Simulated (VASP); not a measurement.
```xyz
4
Lattice="4.2739 0.0000 0.0000 0.0000 4.2739 0.0000 0.0000 0.0000 7.5255" Properties=species:S:1:pos:R:3 pbc="T T T"
La     0.0000     2.1370     0.0000
La     2.1370     0.0000     3.7628
P      0.0000     0.0000     1.8814
P      0.0000     0.0000     5.6442
```

The base run (VASP): PBE GGA, plane waves, VASP's PBE PAW potentials (set 64). Numerical set-up: 400 eV cut-off, 5×5×3 Γ-centred mesh, Gaussian smearing of 0.050 eV, potentials La P.

The base run took about 30 core-seconds. Costs are core time on shared hosts, one run each; read them as rough ratios.

Pressures at a finite cut-off hold a Pulay part. It is small here: with the same potentials, the pressure goes from 1.60 GPa at 400 eV to 1.58 GPa at 800 eV.

```json
[
 {"setting": "base run", "cost over the base run": "reference", "electronic steps": "15", "bands": "20", "pressure (GPa)": "1.60"},
 {"setting": "ENCUT = 520, POTCAR La_s P (PBE.64 set)", "cost over the base run": "within a factor of 2", "electronic steps": "15", "bands": "18", "pressure (GPa)": "1.94"},
 {"setting": "ENCUT = 520", "cost over the base run": "within a factor of 2", "electronic steps": "15", "bands": "20", "pressure (GPa)": "1.59"},
 {"setting": "ENCUT = 800, POTCAR La P_h (PBE.64 set)", "cost over the base run": "about 2 times", "electronic steps": "14", "bands": "20", "pressure (GPa)": "1.58"},
 {"setting": "ENCUT = 800", "cost over the base run": "about 3 times", "electronic steps": "15", "bands": "20", "pressure (GPa)": "1.58"}
]
```

Left out are runs that failed, have no time on record or changed the cell.

The structure was generated: LaP was put into the PtS type (P4_2/mmc), which need not be its known phase. The cell was not relaxed at this level.
